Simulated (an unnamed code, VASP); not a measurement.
# Ni (110) in two plane-wave programs

One calculation is typed for both programs; each brings its own data sets. How far apart do they land? Of the first pair: The structure shown is the start of the unnamed-code relaxation below; VASP solves that cell, so the two are compared at the walk's first step.

Calculated with the unnamed code; plane waves, with VASP 6.6.1 beside it; RPBE.

## 1. The starting structure

The cell holds 5 atoms: 5 Ni. Cell: a = 3.520 Å, b = 2.489 Å, c = 22.978 Å, α = 90.0°, β = 90.0°, γ = 90.0°. Vacuum lies along c.

## 2. The unnamed code: relaxation, RPBE

The unnamed code runs on its default PAW (the set named soft_2) files.

The two programs are compared at the cell with which this relaxation starts, whose forces are those of its first step.

The input, input.yaml:

```yaml
crystal:
  lattice:
    - [3.52, 0.0, 0.0]
    - [0.0, 2.4890158698, 0.0]
    - [0.0, 0.0, 22.9780317396]
  atoms:
    - { symbol: Ni, position: [0.0, 0.0, 0.3916784563], spin: 0.7 }
    - { symbol: Ni, position: [0.5, 0.5, 0.4458392281], spin: 0.7 }
    - { symbol: Ni, position: [0.0, 0.0, 0.5], spin: 0.7 }
    - { symbol: Ni, position: [0.5, 0.5, 0.5541607719], spin: 0.7 }
    - { symbol: Ni, position: [0.0, 0.0, 0.6083215437], spin: 0.7 }
magnetization:
  spin_polarized: true
kpoints:
  mp_grid: { grid: [9, 12, 1] }
hamiltonian:
  xc: rpbe
scf:
  occupations: { method: fermi_dirac, width: 0.1 }
  convergence: { dr2_threshold: 1.0e-08 }
efield:
  axis: 3
  dipole_correction: true
  ramp_position: 0.97
  ramp_width: 0.06
relax:
  f_tol: 0.02
  max_steps: 60
  constraints: [{ sites: [0, 1] }]
output:
  write_potential: true
  write_density: true
  volumetric_format: npy
```

Run with:

```
dft run input.yaml --threads 4 --pin off --max-ram 12288MiB --backend cpu --events-out ev --progress --plain --runs-dir out
```

Numbers of over 12 decimals in the logs are rounded to 6 here.

What it wrote:

```text
Engine: dft, aarch64-unknown-linux-gnu
Pseudopotentials: kind: paw
Pseudopotential: Ni, paw, valence charge 18, recommended cutoff 420 eV (normal), Ni.paw
Functional definition: RPBE
  parameter kappa = 0.804
  parameter beta = 0.066725
  exchange = rpbe_x(kappa = kappa, mu = beta*pi^2/3)
  correlation = pbe_c(beta = beta)
Crystal: 5 atoms, lattice volume = 201.318 Å³
Basis set: ecut = 420 eV, 3931 PW (Γ), exchange–correlation on 48×36×320 points (8 copies of the dense FFT grid, shifted against one another)
Bands: 57, of which v1, the nominal top of the filled ones, is band 45 counted from 1 (44 counted from 0)
Symmetry: 4 space group operations
k-points: 35 of 108
Non-local potential: Ni, projectors of the file, l = 0: 3, l = 1: 2, l = 2: 3, l = 3: 1
PAW form: soft (Blöchl's): semilocal exchange-correlation on the pseudo side does not see the compensation charge
PAW frozen core: Ni, regenerated for the run's functional, and the local potential with it (the file was generated under x = pbe(κ = 0.804, μ = 0.219515), c = pbe(β = 0.066725))
PAW one-centre angular grid: Ni, 590 points (default); XC on 64 Gauss nodes
Initial density: superposition of atomic densities (neutral atoms: chi_scale 0, normalization atom)
Starting moments: Σ|m| = 3.5 μB on 5 of 5 sites
Initial wavefunctions: pseudopotential atomic-orbital guess
Functional: x = rpbe, c = pbe(β = 0.066725)
SCF iter   1: F=—  HF=-29216.557987 eV  |F-HF|=—  |Δ(HF+E_count)|=         —  Δρ=1.99e-2 (↑1.85e-2 ↓1.99e-2)  dr2=5.32e0  dr2_m=3.85e-1  M=3.824 μB ∫|m|=3.986 μB  β_m=1.00  ethr=3.10e-3  p=0.000 e·Å  D=5.36e-14 V/Å  ΔV_dip=-0.00 eV  dr2_dipole=2.42e-8  V_vac-E_F(+/−)=6.98/6.98 eV  ⟨swp⟩=10.9  Hψ=20987  notcnv=0  defer=75
Mixer restart at iter 1: flushing history
efield: sawtooth ramp at fractional position 0.9700 (set: `efield.ramp_position`, or a place that a band, a saddle search or an elastic batch's reference lends), width 0.0600; the density the first Hamiltonian is built on has a dipole p = 0.000 e·Å; the dipole correction subtracts the counter field D = 5.36e-14 V/Å, which shifts the + side's vacuum level by -0.00 eV against the − side's; the planar-averaged density in the ramp window peaks in size at 1.0e-5 e/Å³
preconditioner: auto → LDOS  [metal: Δε(μ)=0.005 eV  Ē_g=7.103 eV  σ=0.100 eV  W_gap=0.01  n_scr=38 (ndim 8)  ℏωp=18.5 eV  f_vac=0.647  D(μ)=10.98/eV (n_scr^D=106)]
spin=Collinear: LDOS preconditioning applied to the charge; magnetization (m = ρ↑ − ρ↓) channel mixes plain (no charge-response kernel on spin).
SCF iter   2: F=—  HF=-29217.545983 eV  |F-HF|=—  |Δ(HF+E_count)|=   9.88e-1  Δρ=1.30e-2 (↑1.30e-2 ↓9.62e-3)  dr2=1.40e0  dr2_m=1.43e-2  M=3.837 μB ∫|m|=4.165 μB  β_m=0.36  ethr=3.10e-3  p=-0.000 e·Å  D=-1.01e-5 V/Å  ΔV_dip=0.00 eV  dr2_dipole=2.94e-8  V_vac-E_F(+/−)=5.93/5.93 eV  ⟨swp⟩=3.2  Hψ=6795  notcnv=0  defer=162
density mixer auto → msr1: a metal under ldos (density of states about μ 3.87 of a free-electron gas's, 38 screened modes)
SCF iter   3: F=—  HF=-29219.840654 eV  |F-HF|=—  |Δ(HF+E_count)|=    2.29e0  Δρ=4.29e-3 (↑3.12e-3 ↓4.29e-3)  dr2=1.37e-1  dr2_m=3.37e-3  M=3.867 μB ∫|m|=4.277 μB  β_m=0.44  ethr=1.56e-3  p=-0.000 e·Å  D=-1.41e-5 V/Å  ΔV_dip=0.00 eV  dr2_dipole=1.69e-8  V_vac-E_F(+/−)=5.14/5.14 eV  ⟨swp⟩=3.4  Hψ=6691  notcnv=0  defer=176
SCF iter   4: F=—  HF=-29221.052431 eV  |F-HF|=—  |Δ(HF+E_count)|=         —  Δρ=5.76e-3 (↑4.08e-3 ↓5.76e-3)  dr2=1.24e-1  dr2_m=4.51e-3  M=3.844 μB ∫|m|=4.318 μB  β_m=0.44  ethr=1.52e-4  p=-0.000 e·Å  D=-1.66e-5 V/Å  ΔV_dip=0.00 eV  dr2_dipole=1.62e-8  V_vac-E_F(+/−)=4.71/4.71 eV  ⟨swp⟩=2.8  Hψ=6831  notcnv=0  defer=166
SCF iter   5: F=—  HF=-29221.423045 eV  |F-HF|=—  |Δ(HF+E_count)|=   3.71e-1  Δρ=4.10e-3 (↑1.19e-3 ↓4.10e-3)  dr2=3.62e-2  dr2_m=6.66e-3  M=3.743 μB ∫|m|=4.236 μB  β_m=0.72  ethr=1.38e-4  p=-0.000 e·Å  D=-1.63e-5 V/Å  ΔV_dip=0.00 eV  dr2_dipole=1.22e-8  V_vac-E_F(+/−)=4.57/4.57 eV  ⟨swp⟩=2.2  Hψ=6379  notcnv=0  defer=164
SCF iter   6: F=—  HF=-29221.548163 eV  |F-HF|=—  |Δ(HF+E_count)|=   1.25e-1  Δρ=3.69e-3 (↑1.32e-3 ↓3.69e-3)  dr2=2.89e-2  dr2_m=3.75e-3  M=3.627 μB ∫|m|=4.129 μB  β_m=0.86  ethr=4.02e-5  p=-0.000 e·Å  D=-9.53e-6 V/Å  ΔV_dip=0.00 eV  dr2_dipole=2.28e-9  V_vac-E_F(+/−)=4.43/4.43 eV  ⟨swp⟩=2.3  Hψ=6475  notcnv=0  defer=172
SCF iter   7: F=—  HF=-29221.549774 eV  |F-HF|=—  |Δ(HF+E_count)|=   1.61e-3  Δρ=1.51e-3 (↑1.06e-3 ↓1.51e-3)  dr2=7.34e-3  dr2_m=2.86e-4  M=3.620 μB ∫|m|=4.119 μB  β_m=0.69  ethr=3.21e-5  p=-0.000 e·Å  D=-4.85e-6 V/Å  ΔV_dip=0.00 eV  dr2_dipole=5.01e-9  V_vac-E_F(+/−)=4.37/4.37 eV  ⟨swp⟩=2.4  Hψ=7207  notcnv=0  defer=185
[...]
SCF iter   7: F=—  HF=-29221.580079 eV  |F-HF|=—  |Δ(HF+E_count)|=   3.18e-7  Δρ=7.02e-6 (↑7.02e-6 ↓4.43e-6)  dr2=1.28e-7  dr2_m=1.28e-8  M=3.606 μB ∫|m|=4.105 μB  β_m=0.75  ethr=5.28e-10  p=-0.002 e·Å  D=-2.20e-3 V/Å  ΔV_dip=0.05 eV  dr2_dipole=5.08e-12  V_vac-E_F(+/−)=4.37/4.32 eV  ⟨swp⟩=2.3  Hψ=6906  notcnv=0  defer=189
SCF iter   8: F=—  HF=-29221.580079 eV  |F-HF|=—  |Δ(HF+E_count)|=  8.51e-10  Δρ=3.17e-6 (↑1.43e-6 ↓3.17e-6)  dr2=1.98e-8  dr2_m=5.33e-9  M=3.606 μB ∫|m|=4.105 μB  β_m=0.76  ethr=1.42e-10  p=-0.002 e·Å  D=-2.20e-3 V/Å  ΔV_dip=0.05 eV  dr2_dipole=1.50e-9  V_vac-E_F(+/−)=4.37/4.32 eV  ⟨swp⟩=2.0  Hψ=6125  notcnv=0  defer=189
SCF iter   9: F=—  HF=-29221.580079 eV  |F-HF|=—  |Δ(HF+E_count)|=   3.42e-8  Δρ=1.27e-6 (↑1.26e-6 ↓1.27e-6)  dr2=7.69e-9  dr2_m=8.18e-10  M=3.606 μB ∫|m|=4.105 μB  β_m=0.74  ethr=2.20e-11  p=-0.002 e·Å  D=-2.20e-3 V/Å  ΔV_dip=0.05 eV  dr2_dipole=6.89e-10  V_vac-E_F(+/−)=4.37/4.32 eV  ⟨swp⟩=2.9  Hψ=7136  notcnv=0  defer=189
SCF iter  10: F=—  HF=-29221.580079 eV  |F-HF|=—  |Δ(HF+E_count)|=   1.38e-9  Δρ=1.08e-6 (↑9.99e-7 ↓1.08e-6)  dr2=4.00e-9  dr2_m=2.90e-10  M=3.606 μB ∫|m|=4.105 μB  β_m=0.58  ethr=8.55e-12  p=-0.002 e·Å  D=-2.20e-3 V/Å  ΔV_dip=0.05 eV  dr2_dipole=7.83e-13  V_vac-E_F(+/−)=4.37/4.32 eV  ⟨swp⟩=2.6  Hψ=7713  notcnv=0  defer=189
SCF iter  11: F=-29221.580079 eV  HF=-29221.580079 eV  |F-HF|=6.67e-9  |Δ(HF+E_count)|=  3.78e-10  Δρ=1.64e-6 (↑3.34e-7 ↓1.64e-6)  dr2=8.81e-9  dr2_m=1.15e-9  M=3.606 μB ∫|m|=4.105 μB  ethr=4.44e-12  p=-0.002 e·Å  D=-2.20e-3 V/Å  ΔV_dip=0.05 eV  dr2_dipole=1.05e-9  V_vac-E_F(+/−)=4.37/4.32 eV  ⟨swp⟩=6.2  Hψ=24715  notcnv=0
SCF 4 converged in 11 iterations: F = -29221.580079 eV  dr2 = 8.81e-9
relax step   4: F+E_penalty+E_count = -29221.58007918 eV  Δ(F+E_penalty+E_count) = -5.586e-5 eV  max|allowed force component| = 5.789e-3 eV/Å  Δτ_max = 0.0057 Å  (11 SCF iters, accepted)
NSCF: frozen V_eff on 35 k-points
the band table was solved once a step of the walk had ended and its energy, with any forces and stress, was formed, with the checks that follow a solve (22049 applications of the Hamiltonian). They found nothing against the state; the energy, forces and stress were not computed again (output.eigenvalues in the input reference)
WARN: The output density's exchange-correlation potential varies sharply where the density is thin. Do not read a vacuum level from v_tot or v_xc, or from such a field of the output density. On a cell that repeats whose density bears no net charge and no dipole along the vacuum's axis use v_es (v_loc + v_h of the components); under efield.dipole_correction with no amplitude use v_es + v_field, which holds any externa [...]
SCF converged after 11 iterations
Magnetization: 3.6056 μB (46.8028 up, 43.1972 down)
Absolute magnetization: 4.1090 μB (∫|ρ↑−ρ↓|, with the PAW one-centre terms)
Spin contamination: 0.0565 ħ² per cell (⟨S²⟩ above its minimum at these occupations)
Per-site moments (μB) at R_I (Å): [(0.815716, 1.026719), (0.704211, 1.026719), (0.738071, 1.010407), (0.700228, 1.003706), (0.816904, 1.003706)]
Free energy (F): -29221.580079 eV
Harris-Foulkes:  -29221.580079 eV  (|F-HF|=6.67e-9)
Internal energy: -29221.273248 eV  (E = F + TS)
E sigma→0 (E₀):  -29221.426664 eV
Entropy (-TS):   -0.306831 eV (-61.366 meV/atom)
Fermi energy:    1.832571 eV
Dipole field:    D = -0.002157 V/Å  (p = -0.002400 e·Å, saw-weighted, corrected)
Work function:   Φ+ = 4.3727 eV   Φ− = 4.3231 eV
Levels:          The Fermi level and band energies are counted from a zero that moves with the ramp; work functions are not
--- Per-component energies (eV) ---
  E_band       = -2876.403289
  E_kinetic    = 1404.731125
  E_local      = -189086.205352  (includes V_loc(G=0)·N_el)
  E_nonlocal   = 3189.737118
  E_hartree    = 92398.291474
  E_xc         = -418.337118
  E_vxc        = -538.037690  (∫ρ·V_xc dr)
  E_paw        = -8185.091958  (= ΣΔE_a)
  E_vpaw       = -2643.220155  (= ΣTr[D̂ρ^β])
  E_aug_tail   = 0.002762  (compensation charges beyond the density's cutoff)
  E_efield     = 0.000003  (sawtooth field / dipole correction)
  E_vefield    = 0.002019  (∫n·V_field dr)
  E_ewald      = 71475.820425
  E_core_change = -0.221727  (= ΣΔE_core)
  E_smearing   = -0.306831  (= −TS)
  E_closure    = -0.000000  (closes the sum)
  Σ components = -29221.580079   (vs F -29221.580079, Δ=0.00e0)
--- Forces (eV/Å), atoms counted from 1 ---
  atom   1  Ni     0.00000000     0.00000000     0.45397577
  atom   2  Ni     0.00000000     0.00000000    -0.44726126
  atom   3  Ni     0.00000000     0.00000000     0.00095268
  atom   4  Ni     0.00000000     0.00000000    -0.00191798
  atom   5  Ni     0.00000000     0.00000000    -0.00578925
  max |Σ_I F_I| component: 4.00e-5 eV/Å
--- Band table (eV; the first three rows and the last of 70) ---
  k-point 0 ↑: bands = [... 41 lower, 0.6262, 0.8445, 0.9618, 1.0788, 1.1527, 1.1545, 1.2817, 2.9679, ... 8 higher]
  k-point 1 ↑: bands = [... 41 lower, 0.7395, 0.8284, 0.8386, 1.1022, 1.1524, 1.2076, 1.2523, 3.1295, ... 8 higher]
  k-point 2 ↑: bands = [... 41 lower, 0.7634, 0.7922, 0.8175, 1.0411, 1.0719, 1.2892, 1.5109, 3.5999, ... 8 higher]
  k-point 34 ↓: bands = [... 41 lower, 2.0517, 2.0668, 2.0973, 2.2417, 2.9423, 3.2977, 5.4712, 5.9637, ... 8 higher]
--- Relaxed structure (4 steps of the walk, 4 accepted, 0 SCFs on fresh bases) ---
  F+E_penalty+E_count = -29221.58007918 eV   max|allowed force component| = 5.789e-3 eV/Å
  atoms:
    - { symbol: Ni, position: [0.0, 0.0, 0.3916784563] }
    - { symbol: Ni, position: [0.5, 0.5, 0.4458392281] }
    - { symbol: Ni, position: [0.0, 0.0, 0.500221] }
    - { symbol: Ni, position: [0.5, 0.5, 0.557696] }
    - { symbol: Ni, position: [0.0, 0.0, 0.606822] }
```

It took 1.7 min on 4 threads of Arm Neoverse V2, shared host; peak memory 0.9 GiB.

(Continued in part 2 of 2.)

[Lines on the potential files, build, host, timing and source positions are cut from VASP's logs without a mark.]

[Logs are printed without paths, hosts, clocks, repeated set-up lines and the standing remarks that a program may print on its own settings, such as how far it seeks lower states.]

[Hosts, paths, dates, database ids (printed as entryN), source tags and the programs' standing remarks are cut or masked in the printed files.]

[VASP runs that did not converge can be left out without a line of their own.]
